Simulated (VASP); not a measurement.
Level of theory: PBE GGA with D3 dispersion (Becke-Johnson damping), VASP's PBE PAW potentials (set 64) (plane waves; VASP).

A VASP calculation is set up with these files.

File KPOINTS:
```
kpoints
0
Gamma
1 1 1
0 0 0
```

INCAR:
```
SYSTEM  =  SiCl4
PREC  =  Normal; ENCUT  =  450; LREAL  =  Auto
LASPH  =  T; SYMPREC  =  1E-4
EDIFF  =  1E-5; NELM  =  100; NELMIN  =  4
ALGO  =  Normal
ISMEAR  =  0; SIGMA  =  0.05
GGA  =  PE; IVDW  =  12
IBRION  =  2; NSW  =  70; ISIF  =  2
EDIFFG  =  -0.03
LWAVE  =  T; LCHARG  =  F
```

File POSCAR:
```
SiCl4
1
   12.0000000000     0.0000000000     0.0000000000
    0.0000000000    12.5000000000     0.0000000000
    0.0000000000     0.0000000000    13.0000000000
Si Cl
1 4
Direct
  0.5000000000   0.5000000000   0.5000000000
  0.5974460000   0.5935480000   0.5899500000
  0.4025540000   0.4064520000   0.5899500000
  0.5974460000   0.4064520000   0.4100500000
  0.4025540000   0.5935480000   0.4100500000
```

POTCAR, in this order: Si Cl (PBE.64 set). Program: vasp_gam.

The resulting files:

File OUTCAR:
```
 ion  position               nearest neighbor table
   1  0.500  0.500  0.500-   2 2.03   3 2.03   4 2.03   5 2.03
   2  0.597  0.594  0.590-   1 2.03
   3  0.403  0.406  0.590-   1 2.03
   4  0.597  0.406  0.410-   1 2.03
   5  0.403  0.594  0.410-   1 2.03
  LATTYP: Found a simple orthorhombic cell.
 ALAT       =    12.0000000000
 B/A-ratio  =     1.0416666667
 C/A-ratio  =     1.0833333333
 Subroutine PRICEL returns:
 Original cell was already a primitive cell.
 Subroutine GETGRP returns: Found  4 space group operations
The static configuration has the point symmetry D_2 .
The dynamic configuration has the point symmetry D_2 .
 Subroutine INISYM returns: Found  4 space group operations
 Subroutine IBZKPT returns following result:
 Found      1 irreducible k-points:

 Following reciprocal coordinates:
            Coordinates               Weight
  0.000000  0.000000  0.000000      1.000000
   k-points           NKPTS =      1   k-points in BZ     NKDIM =      1   number of bands    NBANDS=     20
   number of dos      NEDOS =    301   number of ions     NIONS =      5
   total plane-waves  NPLWV = 313600
   dimension x,y,z NGX =    64 NGY =   70 NGZ =   70
   dimension x,y,z NGXF=   128 NGYF=  140 NGZF=  140
   ions per type =               1   4
   PREC   = normal    normal or accurate (medium, high low for compatibility)
   ISTART =      0    job   : 0-new  1-cont  2-samecut
   ICHARG =      2    charge: 1-file 2-atom 10-const
   ISPIN  =      1    spin polarized calculation?
   LNONCOLLINEAR =      F non collinear calculations
   LSORBIT =      F    spin-orbit coupling
   INIWAV =      1    electr: 0-lowe 1-rand  2-diag
   ENCUT  =  450.0 eV  33.07 Ry    5.75 a.u.  20.76 21.62 22.49*2*pi/ulx,y,z
   NELM   =    100;   NELMIN=  4; NELMDL= -5     # of ELM steps
   EDIFF  = 0.1E-04   stopping-criterion for ELM
   LREAL  =      T    real-space projection
   NLSPLINE    = F    spline interpolate recip. space projectors
   LMAXMIX     =    2 max onsite mixed and CHGCAR
   VOSKOWN=      0    Vosko Wilk Nusair interpolation
   EDIFFG = -.3E-01   stopping-criterion for IOM
   NSW    =     70    number of steps for IOM
   NBLOCK =      1;   KBLOCK =     70    inner block; outer block
   IBRION =      2    ionic relax: 0-MD 1-quasi-New 2-CG
   NFREE  =      1    steps in history (QN), initial steepest desc. (CG)
   ISIF   =      2    stress and relaxation
   ISYM   =      2    0-nonsym 1-usesym 2-fastsym
   TEIN   =    0.0    initial temperature
   TEBEG  =    0.0;   TEEND  =   0.0 temperature during run
   SMASS  =  -3.00    Nose mass-parameter (am)
   PSTRESS=    0.0 pullay stress
   NELECT =      32.0000    total number of electrons
   EFERMI =   0.00;   METHOD = LEGACY
   ISMEAR =     0;   SIGMA  =   0.05  broadening in eV -4-tet -1-fermi 0-gaus
   IALGO  =     38    algorithm
   LDIAG  =      T    sub-space diagonalisation (order eigenvalues)
   IMIX   =      4    mixing-type and parameters
     AMIX     =   0.40;   BMIX     =  1.00
     AMIX_MAG =   1.60;   BMIX_MAG =  1.00
     AMIN     =   0.10
   GGA     = PE    functional components
   VOSKOWN =     0    Vosko Wilk Nusair interpolation
   LHFCALC =     F    Hartree Fock is set to
   LHFONE  =     F    Hartree Fock one center treatment
   AEXX    =    0.0000 exact exchange contribution
   IVDW    =    12    specifies the selected vdW correction
   LEPSILON=     F    determine dielectric tensor
   LRPA    =     F    only Hartree local field effects (RPA)
  energy-cutoff  :      450.00
  volume of cell :     1950.00
      direct lattice vectors                 reciprocal lattice vectors
    12.000000000  0.000000000  0.000000000     0.083333333  0.000000000  0.000000000
     0.000000000 12.500000000  0.000000000     0.000000000  0.080000000  0.000000000
...
```

File OSZICAR:
```
       N       E                     dE             d eps       ncg     rms          rms(c)
DAV:   1     0.381984434677E+03    0.38198E+03   -0.69715E+03    40   0.868E+02
DAV:   2     0.117480807999E+03   -0.26450E+03   -0.25815E+03    68   0.157E+02
DAV:   3    -0.249640382526E+01   -0.11998E+03   -0.11411E+03    56   0.119E+02
DAV:   4    -0.191301203385E+02   -0.16634E+02   -0.16594E+02    48   0.524E+01
DAV:   5    -0.195083663838E+02   -0.37825E+00   -0.37753E+00    48   0.888E+00    0.136E+01
DAV:   6    -0.190762806054E+02    0.43209E+00   -0.74455E-01    44   0.460E+00    0.825E+00
DAV:   7    -0.190246747849E+02    0.51606E-01   -0.67498E-01    48   0.423E+00    0.159E+00
DAV:   8    -0.190142517367E+02    0.10423E-01   -0.97307E-02    48   0.179E+00    0.652E-01
DAV:   9    -0.190147236071E+02   -0.47187E-03   -0.45612E-03    48   0.447E-01    0.249E-01
DAV:  10    -0.190152979785E+02   -0.57437E-03   -0.12942E-03    40   0.210E-01    0.835E-02
DAV:  11    -0.190157058823E+02   -0.40790E-03   -0.13668E-04    40   0.782E-02    0.783E-02
DAV:  12    -0.190160509080E+02   -0.34503E-03   -0.54974E-05    40   0.401E-02    0.229E-02
DAV:  13    -0.190166165979E+02   -0.56569E-03   -0.10839E-04    40   0.470E-02    0.205E-02
DAV:  14    -0.190167559727E+02   -0.13937E-03   -0.49265E-06    32   0.138E-02    0.145E-02
DAV:  15    -0.190171156788E+02   -0.35971E-03   -0.35488E-05    36   0.235E-02    0.121E-02
DAV:  16    -0.190172404078E+02   -0.12473E-03   -0.41971E-06    28   0.936E-03    0.663E-03
DAV:  17    -0.190174205146E+02   -0.18011E-03   -0.14331E-05    28   0.137E-02    0.914E-03
DAV:  18    -0.190174472043E+02   -0.26690E-04   -0.28247E-06    24   0.697E-03    0.432E-03
DAV:  19    -0.190174672421E+02   -0.20038E-04   -0.18519E-06    28   0.542E-03    0.182E-03
DAV:  20    -0.190174728486E+02   -0.56065E-05   -0.71096E-07    24   0.362E-03
   1 F= -.19254082E+02 E0= -.19254082E+02  d E =-.192541E+02
       N       E                     dE             d eps       ncg     rms          rms(c)
DAV:   1    -0.190194444497E+02   -0.19772E-02   -0.53712E-01    40   0.406E+00    0.764E-01
DAV:   2    -0.190213396114E+02   -0.18952E-02   -0.23189E-02    40   0.106E+00    0.175E-01
DAV:   3    -0.190211515077E+02    0.18810E-03   -0.47958E-04    48   0.163E-01    0.130E-01
DAV:   4    -0.190211048426E+02    0.46665E-04   -0.39108E-04    48   0.116E-01    0.568E-02
DAV:   5    -0.190211150761E+02   -0.10233E-04   -0.52538E-05    40   0.474E-02    0.223E-02
DAV:   6    -0.190211176475E+02   -0.25715E-05   -0.60345E-06    32   0.191E-02
   2 F= -.19256763E+02 E0= -.19256763E+02  d E =-.268051E-02
```

OUTCAR:
```
------------------------ aborting loop because EDIFF is reached ----------------------------------------
 Edisp (eV)   -0.23565
  FORCE on cell =-STRESS in cart. coord.  units (eV):
  Direction    XX          YY          ZZ          XY          YZ          ZX
  --------------------------------------------------------------------------------------
  Total      -0.07802    -0.09963    -0.08848     0.00000     0.00000     0.00000
  in kB      -0.06410    -0.08186    -0.07270     0.00000     0.00000     0.00000
  external pressure =       -0.07 kB  Pullay stress =        0.00 kB
  volume of cell :     1950.00
      direct lattice vectors                 reciprocal lattice vectors
    12.000000000  0.000000000  0.000000000     0.083333333  0.000000000  0.000000000
     0.000000000 12.500000000  0.000000000     0.000000000  0.080000000  0.000000000
     0.000000000  0.000000000 13.000000000     0.000000000  0.000000000  0.076923077
 POSITION                                       TOTAL-FORCE (eV/Angst)
 -----------------------------------------------------------------------------------
      6.00000      6.25000      6.50000         0.000000      0.000000      0.000000
      7.17416      7.42433      7.67392        -0.001462      0.000208     -0.003616
      4.82584      5.07567      7.67392         0.001462     -0.000208     -0.003616
      7.17416      5.07567      5.32608        -0.001462     -0.000208      0.003616
      4.82584      7.42433      5.32608         0.001462      0.000208      0.003616
 -----------------------------------------------------------------------------------
    total drift:                               -0.000000      0.000000     -0.000000
  FREE ENERGIE OF THE ION-ELECTRON SYSTEM (eV)
  ---------------------------------------------------
  free  energy   TOTEN  =       -19.2567628174 eV

  energy  without entropy=      -19.2567628174  energy(sigma->0) =      -19.25676282

 reached required accuracy - stopping structural energy minimisation
```
(Selected blocks of OUTCAR.)

### CONTCAR
```
SiCl4
   1.00000000000000
    12.0000000000000000    0.0000000000000000    0.0000000000000000
     0.0000000000000000   12.5000000000000000    0.0000000000000000
     0.0000000000000000    0.0000000000000000   13.0000000000000000
  Si              Cl
     1     4
Direct
     0.5000000000000000    0.5000000000000000    0.5000000000000000
     0.5978464971419942    0.5939464676781873    0.5903011809330828
     0.4021535028580058    0.4060535323218128    0.5903011809330828
     0.5978464971419942    0.4060535323218128    0.4096988190669171
     0.4021535028580058    0.5939464676781873    0.4096988190669171
```

### OUTCAR
```
 val. band max:       -7.6532707529   @ k =   0.0000   0.0000   0.0000

 cond. band min:      -1.4599823391   @ k =   0.0000   0.0000   0.0000


 Fermi energy:        -7.3903653184

 k-point     1 :       0.0000    0.0000    0.0000
  band No.  band energies     occupation
      1     -21.8818      2.00000
      2     -20.7170      2.00000
      3     -20.7169      2.00000
      4     -20.7166      2.00000
      5     -13.3084      2.00000
      6     -10.6041      2.00000
      7     -10.6039      2.00000
      8     -10.6035      2.00000
      9      -8.6671      2.00000
     10      -8.6665      2.00000
     11      -8.4294      2.00000
     12      -8.4293      2.00000
     13      -8.4293      2.00000
     14      -7.6536      2.00000
     15      -7.6534      2.00000
     16      -7.6533      2.00000
     17      -1.4600      0.00000
     18      -0.1342      0.00000
     19      -0.1326      0.00000
     20      -0.1052      0.00000
```

The cell is a molecule in a box.
